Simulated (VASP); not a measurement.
OSZICAR of a VASP run on PtTe2 (1T layered):

OSZICAR:
```
       N       E                     dE             d eps       ncg     rms          rms(c)
DAV:   1     0.972702180028E+02    0.97270E+02   -0.77947E+03    60   0.968E+02
DAV:   2    -0.107384989637E+02   -0.10801E+03   -0.10586E+03    74   0.213E+02
DAV:   3    -0.143092374866E+02   -0.35707E+01   -0.35548E+01    74   0.392E+01
DAV:   4    -0.143570892056E+02   -0.47852E-01   -0.47840E-01    90   0.481E+00
DAV:   5    -0.143572089889E+02   -0.11978E-03   -0.11978E-03    74   0.236E-01    0.123E+01
DAV:   6    -0.139955205779E+02    0.36169E+00   -0.28662E+00    67   0.125E+01    0.747E+00
DAV:   7    -0.138832580861E+02    0.11226E+00   -0.59468E-01    67   0.590E+00    0.314E+00
DAV:   8    -0.138595798794E+02    0.23678E-01   -0.63629E-02    67   0.203E+00    0.111E+00
DAV:   9    -0.138588811073E+02    0.69877E-03   -0.49979E-03    74   0.567E-01    0.523E-01
DAV:  10    -0.138589575720E+02   -0.76465E-04   -0.76458E-04    75   0.186E-01    0.868E-02
DAV:  11    -0.138589678802E+02   -0.10308E-04   -0.13021E-04    74   0.699E-02    0.192E-02
DAV:  12    -0.138589729002E+02   -0.50200E-05   -0.95083E-06    60   0.206E-02    0.214E-02
DAV:  13    -0.138589734081E+02   -0.50790E-06   -0.20371E-06    74   0.919E-03
   1 F= -.13858973E+02 E0= -.13852751E+02  d E =-.186679E-01
```

Question: Which electronic solver shows in the log?

Answer: It is blocked Davidson (ALGO = Normal, or the opening steps of other solvers). The INCAR had ALGO = Normal.

Question: Can the final energy be trusted as converged?

Answer: Only for this k-mesh. The electronic loop converged, but a 2×2×1 mesh is too coarse for a metal such as this, so the energy can't be taken as converged in k-points. The loop stopped with EDIFF = 1E-6, NELM = 100 (PBE GGA, plane waves, VASP's PBE PAW potentials (set 64)).

The compound is PtTe2 in the 1T layered structure. The cell was not relaxed at this level. The k-mesh is coarse (spacing up to 1.18 per Å, 2π included), so the numbers may not be converged in it. The run is one of a series of settings (KPOINTS 2×2×1 Γ-centred mesh against the base run), some of them coarse on purpose.
